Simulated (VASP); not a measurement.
Computed with LDA (Ceperley-Alder, Perdew-Zunger), VASP's LDA PAW potentials (set 64) (plane waves; VASP).

A VASP calculation is set up with these files.

**KPOINTS**
```
k-points along high-symmetry lines
10
Line-mode
Reciprocal
  0.000000   0.000000   0.000000 ! GAMMA
  0.500000   0.000000   0.000000 ! M

  0.500000   0.000000   0.000000 ! M
  0.333333   0.333333   0.000000 ! K

  0.333333   0.333333   0.000000 ! K
  0.000000   0.000000   0.000000 ! GAMMA

  0.000000   0.000000   0.000000 ! GAMMA
  0.000000   0.000000   0.500000 ! A

  0.000000   0.000000   0.500000 ! A
  0.500000   0.000000   0.500000 ! L

  0.500000   0.000000   0.500000 ! L
  0.333333   0.333333   0.500000 ! H

  0.333333   0.333333   0.500000 ! H
  0.000000   0.000000   0.500000 ! A

  0.500000   0.000000   0.500000 ! L
  0.500000   0.000000   0.000000 ! M

  0.333333   0.333333   0.500000 ! H
  0.333333   0.333333   0.000000 ! K
```

### POSCAR
```
SnS2
1
    3.6320534407     0.0000000000    -0.0000000000
   -1.8160267204     3.1454500854     0.0000000000
   -0.0000000000     0.0000000000    11.4321273864
Sn S
2 4
Direct
  0.3333330000   0.6666670000   0.6251152618
  0.6666670000   0.3333330000   0.1251152618
  0.6666670000   0.3333330000   0.7531827046
  0.3333330000   0.6666670000   0.2531827046
  0.0000000000   0.0000000000   0.9967020336
  0.0000000000   1.0000000000   0.4967020336
```

**INCAR**
```
SYSTEM  =  SnS2
ISMEAR  =  0   # Gaussian
LASPH  =  .True.
LCHARG  =  .False.
NELM  =  100
LMAXMIX  =  4   # l cut-off of mixed one-centre charges
EDIFF  =  1E-7
ALGO  =  Normal   # blocked Davidson
ENCUT  =  400
LREAL  =  .False.   # projection in real space or not
SIGMA  =  0.05   # width (eV)
LORBIT  =  11
LWAVE  =  .False.
ICHARG  =  11   # fixed density
PREC  =  Accurate
```

POTCAR, in this order: Sn_d S (LDA.64 set). Program: vasp_std. Read from the step before: CHGCAR.

The run wrote:

File OSZICAR:
```
       N       E                     dE             d eps       ncg     rms          rms(c)
DAV:   1     0.477667091610E+03    0.47767E+03   -0.21365E+04  5811   0.180E+03
DAV:   2     0.432463057569E+02   -0.43442E+03   -0.42397E+03  5903   0.498E+02
DAV:   3    -0.246274973646E+02   -0.67874E+02   -0.65935E+02  6785   0.170E+02
DAV:   4    -0.280557225405E+02   -0.34282E+01   -0.34029E+01  6769   0.414E+01
DAV:   5    -0.281735040302E+02   -0.11778E+00   -0.11770E+00  7679   0.771E+00
DAV:   6    -0.281766314616E+02   -0.31274E-02   -0.31269E-02  7377   0.111E+00
DAV:   7    -0.281767727547E+02   -0.14129E-03   -0.14129E-03  8262   0.209E-01
DAV:   8    -0.281767742159E+02   -0.14612E-05   -0.14610E-05  7379   0.205E-02
DAV:   9    -0.281767742711E+02   -0.55244E-07   -0.55266E-07  5950   0.379E-03
   1 F= -.28176774E+02 E0= -.28176774E+02  d E =-.495927E-14
```

File OUTCAR:
```
 val. band max:        5.1516766341   @ k =   0.0370   0.0370   0.0000

 cond. band min:       6.0224653509   @ k =   0.5000   0.0000   0.0000



 k-point     1 :       0.0000    0.0000    0.0000
  band No.  band energies     occupation
      1     -15.8941      2.00000
      2     -15.8941      2.00000
      3     -15.8941      2.00000
      4     -15.8941      2.00000
      5     -15.8436      2.00000
      6     -15.8433      2.00000
      7     -15.8147      2.00000
      8     -15.8147      2.00000
      9     -15.8147      2.00000
     10     -15.8147      2.00000
     11      -8.9574      2.00000
     12      -8.7166      2.00000
     13      -7.2259      2.00000
     14      -6.7056      2.00000
     15      -0.8890      2.00000
     16       0.4733      2.00000
     17       2.8550      2.00000
     18       4.1951      2.00000
     19       4.1952      2.00000
     20       4.3623      2.00000
     21       4.3623      2.00000
     22       4.5996      2.00000
     23       4.5996      2.00000
     24       4.7965      2.00000
     25       4.7965      2.00000
     26       5.1414      2.00000
     27       6.7951      0.00000
     28       8.1532      0.00000
     29       8.4121      0.00000
     30       8.6151      0.00000
     31      10.0826      0.00000

 k-point     2 :       0.0556    0.0000    0.0000
  band No.  band energies     occupation
      1     -15.8962      2.00000
      2     -15.8962      2.00000
      3     -15.8921      2.00000
      4     -15.8920      2.00000
      5     -15.8421      2.00000
      6     -15.8418      2.00000
      7     -15.8162      2.00000
      8     -15.8161      2.00000
      9     -15.8146      2.00000
     10     -15.8145      2.00000
     11      -8.9215      2.00000
     12      -8.6811      2.00000
     13      -7.1968      2.00000
     14      -6.6799      2.00000
     15      -0.8731      2.00000
     16       0.4326      2.00000
     17       2.8700      2.00000
     18       3.9505      2.00000
...
```

The density is held fixed in this step, so its total energy and stress have no physical meaning. Unless said otherwise, spin-orbit coupling is left out, though it shifts the bands of the heavy elements here.

The structure comes from a computed database's SnS2 entry (P6_3mc); how it stands against other phases isn't given here. It was relaxed first, which changed the volume by -10 %.
